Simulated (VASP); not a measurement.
# ZrSi₃₁C₃₁: excited state by fixed occupations

ZrSi₃₁C₃₁, defect, 63 atoms in the cell. PBE, excited states by fixed occupations; PAW potentials Si, C, Zr_sv (PBE set).

Electron moved: highest filled to lowest empty minority-spin level, shared evenly among levels of one energy; Spin moment (muB): 2.

## Input

INCAR.step1:
```
SYSTEM = ZrSi31C31
PREC = Normal
ENCUT = 400
EDIFF = 1E-6
NELM = 200
ALGO = Normal
ISMEAR = 0
SIGMA = 0.01
LREAL = Auto
LASPH = .True.
LMAXMIX = 4
LORBIT = 11
LWAVE = .True.
LCHARG = .False.
GGA = PE
ISYM = 0
ISPIN = 2
MAGMOM = 0.0317 0.0317 0.0317 0.0317 0.0317 0.0317 0.0317 0.0317 0.0317 0.0317 0.0317 0.0317 0.0317 0.0317 0.0317 0.0317 0.0317 0.0317 0.0317 0.0317 0.0317 0.0317 0.0317 0.0317 0.0317 0.0317 0.0317 0.0317 0.0317 0.0317 0.0317 0.0317 0.0317 0.0317 0.0317 0.0317 0.0317 0.0317 0.0317 0.0317 0.0317 0.0317 0.0317 0.0317 0.0317 0.0317 0.0317 0.0317 0.0317 0.0317 0.0317 0.0317 0.0317 0.0317 0.0317 0.0317 0.0317 0.0317 0.0317 0.0317 0.0317 0.0317 0.0317
NBANDS = 154
IBRION = 2
NSW = 80
EDIFFG = -0.01
NUPDOWN = 2
```

INCAR.step2, as INCAR.step1 but for:
```
- EDIFF = 1E-6
- ALGO = Normal
- ISMEAR = 0
- NBANDS = 154
- IBRION = 2
- NSW = 80
- EDIFFG = -0.01
- NUPDOWN = 2
+ EDIFF = 1E-5
+ ALGO = All
+ ISMEAR = -2
+ NBANDS = 156
+ ISTART = 1
+ LDIAG = .False.
+ FERWE = 131*1 25*0
+ FERDO = 128*1 1*0 1*1 26*0
```

INCAR.step3, as INCAR.step2 but for:
```
+ IBRION = 2
+ NSW = 40
+ EDIFFG = -0.03
+ POTIM = 0.2
```

INCAR.step4, as INCAR.step3 but for:
```
- EDIFF = 1E-5
- ALGO = All
- ISMEAR = -2
- LWAVE = .True.
- NBANDS = 156
- ISTART = 1
- LDIAG = .False.
- IBRION = 2
- NSW = 40
- EDIFFG = -0.03
- POTIM = 0.2
- FERWE = 131*1 25*0
- FERDO = 128*1 1*0 1*1 26*0
+ EDIFF = 1E-6
+ ALGO = Normal
+ ISMEAR = 0
+ LWAVE = .False.
+ NBANDS = 154
+ NUPDOWN = 2
```

KPOINTS:
```
k-points
0
Gamma
  1 1 1
```

POSCAR.step1:
```
ZrSi31C31
1.0
    8.7600000000      0.0000000000      0.0000000000
    0.0000000000      8.7600000000      0.0000000000
    0.0000000000      0.0000000000      8.7600000000
Si C Zr
31 31 1
Direct
    0.0003884000      0.2515984400      0.2483055600
    0.2509944100     -0.0002761300      0.2498469600
    0.2500099500      0.2503955800      0.0018917400
   -0.0021161100      0.0000502700      0.4991820900
    0.0013308400      0.2495170200      0.7505214300
    0.2495462300      0.0007626200      0.7511584500
    0.2495463500      0.2500560200      0.4983785800
    0.0003486300      0.5009774700     -0.0006340200
    0.0012789500      0.7476332100      0.2478866000
    0.2484152500      0.4994465800      0.2500212500
    0.2499099700      0.7499234100      0.0008260000
   -0.0005389500      0.4985575600      0.4985801500
    0.0024117200      0.7473149400      0.7497987100
    0.2516642800      0.5005517900      0.7490530200
    0.2500025000      0.7509862100      0.5013791700
    0.4989733500      0.0008681000      0.0002882400
    0.5012607400      0.2515872300      0.2496081000
    0.7483452100      0.0004518700      0.2520281100
    0.7507826300      0.2502627400      0.0027409200
    0.4988127600      0.0010308100      0.4993488200
    0.5000566600      0.2501023300      0.7517290400
    0.7489314900     -0.0006108300      0.7481815600
    0.7505561600      0.2494769000      0.5004817000
    0.4987748100      0.4995897400      0.0011859900
    0.4998010100      0.7507142000      0.2506031100
    0.7495968300      0.4982194700      0.2511248900
    0.7501948700      0.7511224700     -0.0022975900
    0.4981111800      0.4975539600      0.4989990400
    0.5011894400      0.7506461100      0.7499610100
    0.7501498200      0.5008684800      0.7496550800
    0.7504521300      0.7501597700      0.4975033800
    0.1245607000      0.1265510900      0.1245481000
    0.1248366600      0.3743072300      0.3744467700
    0.3762831200      0.1246939700      0.3738333900
    0.3714482200      0.3743462300      0.1227547800
    0.1229180900      0.1259077400      0.6258089900
    0.1228114000      0.3759720100      0.8755243800
    0.3741055200      0.1258383300      0.8731431000
    0.3736250800      0.3733565200      0.6237311600
    0.1260030700      0.6234775900      0.1236857300
    0.1239135900      0.8752231300      0.3746122200
    0.3759844100      0.6241879400      0.3735280500
    0.3744244900      0.8750397900      0.1239336700
    0.1253127800      0.6270677500      0.6243285100
    0.3750414300      0.6265334500      0.8742490800
    0.3740204800      0.8737379300      0.6254398200
    0.6255717000      0.1248137200      0.1250303500
    0.6264350400      0.3759699200      0.3733787300
    0.8749663300      0.1250960800      0.3757967500
    0.8747186500      0.3742358400      0.1244486100
    0.6229408100      0.1249404600      0.6242876400
    0.6255003800      0.3737953800      0.8744682500
    0.8738479000      0.1237471200      0.8757617700
    0.8744312700      0.3754682100      0.6236826200
    0.6250702200      0.6230304400      0.1244117200
    0.6243829900      0.8756209400      0.3751604700
    0.8747545400      0.6259096000      0.3751712100
    0.8755661200      0.8758265200      0.1248756900
    0.6246161000      0.6253237400      0.6244746400
    0.6253919900      0.8762131800      0.8759236500
    0.8745139400      0.6234835100      0.8748847600
    0.8748049200      0.8762086500      0.6245113700
   -0.0002907900      0.0007853900     -0.0005970500
```

Commands (each step's output is kept before the next begins):
```
cat potpaw_PBE.64/Si/POTCAR potpaw_PBE.64/C/POTCAR potpaw_PBE.64/Zr_sv/POTCAR > POTCAR
cp INCAR.step1 INCAR
cp POSCAR.step1 POSCAR
mpirun -np 4 vasp_gam > vasp.out
cp CONTCAR POSCAR
cp INCAR.step2 INCAR
mpirun -np 4 vasp_gam > vasp.out
cp INCAR.step3 INCAR
mpirun -np 4 vasp_gam > vasp.out
cp CONTCAR POSCAR
rm WAVECAR CHG
cp INCAR.step4 INCAR
mpirun -np 4 vasp_gam > vasp.out
```

## Result

- Vertical excitation (eV): 1.39
- Zero-phonon line (eV): 1.30
- Vertical emission (eV): 1.18

Limits: The levels moved can belong to the host crystal rather than to the defect; other total spins weren't compared; the defect repeats every 8.8 Å, so neighbours still act on it; the other spin has levels only 0.1 eV apart, so lower excitations exist.

VASP 6.6.1 took 1711 s on 4 cores (AMD EPYC 7R43 (Zen 3)), a shared host.
